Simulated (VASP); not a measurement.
Output of a VASP run:

### OUTCAR
```
 ion  position               nearest neighbor table
   1  0.000  0.500  0.500-   2 2.70   3 2.70   4 2.70   3 2.70   4 2.70   2 2.70   4 2.70   4 2.70
                             2 2.70   3 2.70   3 2.70   2 2.70
   2  0.500  0.000  0.500-   1 2.70   3 2.70   4 2.70   3 2.70   4 2.70   1 2.70   3 2.70   3 2.70
                             1 2.70   4 2.70   4 2.70   1 2.70
   3  0.500  0.500  0.000-   1 2.70   2 2.70   4 2.70   1 2.70   2 2.70   2 2.70   4 2.70   2 2.70
                             1 2.70   4 2.70   1 2.70   4 2.70
   4  0.000  0.000  0.000-   1 2.70   2 2.70   3 2.70   1 2.70   2 2.70   1 2.70   3 2.70   1 2.70
                             2 2.70   3 2.70   2 2.70   3 2.70
  LATTYP: Found a simple cubic cell.
 ALAT       =     3.8121297881
 Subroutine PRICEL returns:
 Original cell was already a primitive cell.
 Subroutine GETGRP returns: Found 48 space group operations
The static configuration has the point symmetry O_h .
The dynamic configuration has the point symmetry O_h .
 Subroutine INISYM returns: Found 48 space group operations
 Subroutine IBZKPT returns following result:
 Found     35 irreducible k-points:

 Following reciprocal coordinates:
            Coordinates               Weight
  0.000000  0.000000  0.000000      1.000000
  0.125000  0.000000  0.000000      6.000000
  0.250000  0.000000  0.000000      6.000000
  0.375000  0.000000  0.000000      6.000000
  0.500000  0.000000  0.000000      3.000000
  0.125000  0.125000  0.000000     12.000000
  0.250000  0.125000  0.000000     24.000000
  0.375000  0.125000  0.000000     24.000000
  0.500000  0.125000  0.000000     12.000000
  0.250000  0.250000  0.000000     12.000000
  0.375000  0.250000  0.000000     24.000000
  0.500000  0.250000  0.000000     12.000000
  0.375000  0.375000  0.000000     12.000000
  0.500000  0.375000  0.000000     12.000000
  0.500000  0.500000  0.000000      3.000000
  0.125000  0.125000  0.125000      8.000000
  0.250000  0.125000  0.125000     24.000000
  0.375000  0.125000  0.125000     24.000000
  0.500000  0.125000  0.125000     12.000000
  0.250000  0.250000  0.125000     24.000000
  0.375000  0.250000  0.125000     48.000000
  0.500000  0.250000  0.125000     24.000000
  0.375000  0.375000  0.125000     24.000000
  0.500000  0.375000  0.125000     24.000000
  0.500000  0.500000  0.125000      6.000000
  0.250000  0.250000  0.250000      8.000000
  0.375000  0.250000  0.250000     24.000000
  0.500000  0.250000  0.250000     12.000000
  0.375000  0.375000  0.250000     24.000000
  0.500000  0.375000  0.250000     24.000000
  0.500000  0.500000  0.250000      6.000000
  0.375000  0.375000  0.375000      8.000000
  0.500000  0.375000  0.375000     12.000000
  0.500000  0.500000  0.375000      6.000000
  0.500000  0.500000  0.500000      1.000000
   k-points           NKPTS =     35   k-points in BZ     NKDIM =     35   number of bands    NBANDS=     26
   number of dos      NEDOS =    301   number of ions     NIONS =      4
   total plane-waves  NPLWV =  21952
   dimension x,y,z NGX =    28 NGY =   28 NGZ =   28
   dimension x,y,z NGXF=    56 NGYF=   56 NGZF=   56
   ions per type =               3   1
   PREC   = accura    normal or accurate (medium, high low for compatibility)
   ISTART =      0    job   : 0-new  1-cont  2-samecut
   ICHARG =      2    charge: 1-file 2-atom 10-const
   ISPIN  =      1    spin polarized calculation?
   LNONCOLLINEAR =      F non collinear calculations
   LSORBIT =      F    spin-orbit coupling
   INIWAV =      1    electr: 0-lowe 1-rand  2-diag
   ENCUT  =  520.0 eV  38.22 Ry    6.18 a.u.   7.09  7.09  7.09*2*pi/ulx,y,z
   NELM   =    100;   NELMIN=  2; NELMDL= -5     # of ELM steps
   EDIFF  = 0.1E-06   stopping-criterion for ELM
   LREAL  =      F    real-space projection
   NLSPLINE    = F    spline interpolate recip. space projectors
   LMAXMIX     =    6 max onsite mixed and CHGCAR
   VOSKOWN=      0    Vosko Wilk Nusair interpolation
   EDIFFG = 0.1E-05   stopping-criterion for IOM
   NSW    =      0    number of steps for IOM
   NBLOCK =      1;   KBLOCK =      1    inner block; outer block
...
```

**OSZICAR**
```
       N       E                     dE             d eps       ncg     rms          rms(c)
DAV:   1     0.400784950232E+03    0.40078E+03   -0.24365E+04  1844   0.327E+03
DAV:   2     0.327546668168E+02   -0.36803E+03   -0.35705E+03  1824   0.565E+02
DAV:   3    -0.235272064216E+02   -0.56282E+02   -0.53923E+02  1992   0.265E+02
DAV:   4    -0.260712516933E+02   -0.25440E+01   -0.25138E+01  2070   0.629E+01
DAV:   5    -0.261483530727E+02   -0.77101E-01   -0.76977E-01  2234   0.110E+01    0.120E+01
DAV:   6    -0.367695753080E+02   -0.10621E+02   -0.30921E+01  2124   0.727E+01    0.483E+00
DAV:   7    -0.385783071729E+02   -0.18087E+01   -0.31659E+00  2754   0.246E+01    0.305E+00
DAV:   8    -0.387021501761E+02   -0.12384E+00   -0.12466E-01  2560   0.732E+00    0.253E+00
DAV:   9    -0.385592290884E+02    0.14292E+00   -0.26065E-01  2698   0.822E+00    0.162E+00
DAV:  10    -0.385194244379E+02    0.39805E-01   -0.28398E-01  2712   0.106E+01    0.388E-01
DAV:  11    -0.385099472531E+02    0.94772E-02   -0.33325E-02  2576   0.338E+00    0.197E-01
DAV:  12    -0.385162742302E+02   -0.63270E-02   -0.33914E-03  2078   0.116E+00    0.192E-01
DAV:  13    -0.385198781885E+02   -0.36040E-02   -0.53332E-03  2636   0.105E+00    0.281E-02
DAV:  14    -0.385197929782E+02    0.85210E-04   -0.89874E-04  2384   0.601E-01    0.826E-02
DAV:  15    -0.385199282121E+02   -0.13523E-03   -0.77709E-04  2168   0.573E-01    0.699E-03
DAV:  16    -0.385199300062E+02   -0.17941E-05   -0.23237E-05  2720   0.753E-02    0.466E-03
DAV:  17    -0.385199300441E+02   -0.37910E-07   -0.23192E-06  2732   0.309E-02    0.225E-03
DAV:  18    -0.385199305218E+02   -0.47772E-06   -0.29363E-07  1414   0.132E-02    0.102E-03
DAV:  19    -0.385199304497E+02    0.72060E-07   -0.16825E-07   986   0.713E-03
   1 F= -.38519930E+02 E0= -.38519901E+02  d E =-.889627E-04
```

### OUTCAR
```
------------------------ aborting loop because EDIFF is reached ----------------------------------------
  FORCE on cell =-STRESS in cart. coord.  units (eV):
  Direction    XX          YY          ZZ          XY          YZ          ZX
  --------------------------------------------------------------------------------------
  Total       -2.7748281     -2.7748281     -2.7748281      0.0000000      0.0000000     -0.0000000
  in kB      -80.2497404    -80.2497404    -80.2497404      0.0000000      0.0000000     -0.0000000
  external PRESSURE =     -80.2497404 kB  Pullay stress =       0.0000000 kB
  volume of cell :       55.40
      direct lattice vectors                 reciprocal lattice vectors
     3.812129788  0.000000000  0.000000000     0.262320555  0.000000000  0.000000000
     0.000000000  3.812129788  0.000000000     0.000000000  0.262320555  0.000000000
     0.000000000  0.000000000  3.812129788     0.000000000  0.000000000  0.262320555
 POSITION                                       TOTAL-FORCE (eV/Angst)
 -----------------------------------------------------------------------------------
      0.00000      1.90606      1.90606         0.000000      0.000000      0.000000
      1.90606      0.00000      1.90606         0.000000      0.000000      0.000000
      1.90606      1.90606      0.00000         0.000000      0.000000      0.000000
      0.00000      0.00000      0.00000         0.000000      0.000000      0.000000
 -----------------------------------------------------------------------------------
    total drift:                                0.000000      0.000000      0.000000
  FREE ENERGIE OF THE ION-ELECTRON SYSTEM (eV)
  ---------------------------------------------------
  free  energy   TOTEN  =       -38.5199304497 eV

  energy  without entropy=      -38.5198414870  energy(sigma->0) =      -38.51990080
```
(Selected blocks of OUTCAR.)

### POSCAR
```
Cu3Au
1
    3.8121297881     0.0000000000     0.0000000000
    0.0000000000     3.8121297881     0.0000000000
    0.0000000000     0.0000000000     3.8121297881
Cu Au
3 1
Direct
  0.0000000000   0.5000000000   0.5000000000
  0.5000000000   0.0000000000   0.5000000000
  0.5000000000   0.5000000000   0.0000000000
  0.0000000000   0.0000000000   0.0000000000
```

**Question.** Write an INCAR and KPOINTS that could have produced this output.

**Answer.** This is not unique; one that fits is the input of the run itself, TPSS meta-GGA, plane waves, VASP's PBE PAW potentials (set 64).

**INCAR**
```
! general
SYSTEM   =  Cu3Au
PREC     =  Accurate
ENCUT    =  520
LREAL    =  .False.
LASPH    =  .True.

! electronic loop
EDIFF    =  1E-7
NELM     =  100
ALGO     =  Normal
LMAXMIX  =  6
LMIXTAU  =  .True.

! smearing
ISMEAR   =  1
SIGMA    =  0.1

! functional
METAGGA  =  TPSS

! ions
ISIF     =  2

! output
LWAVE    =  .False.
LCHARG   =  .False.
```

KPOINTS:
```
Automatic mesh
0
Gamma
8 8 8
0 0 0
```

POTCAR, in this order: Cu Au (PBE.64 set). Program: vasp_std.

The compound is Cu3Au in the L1_2 structure. This cell is one point of a volume scan, at 1.06 of the reference volume.
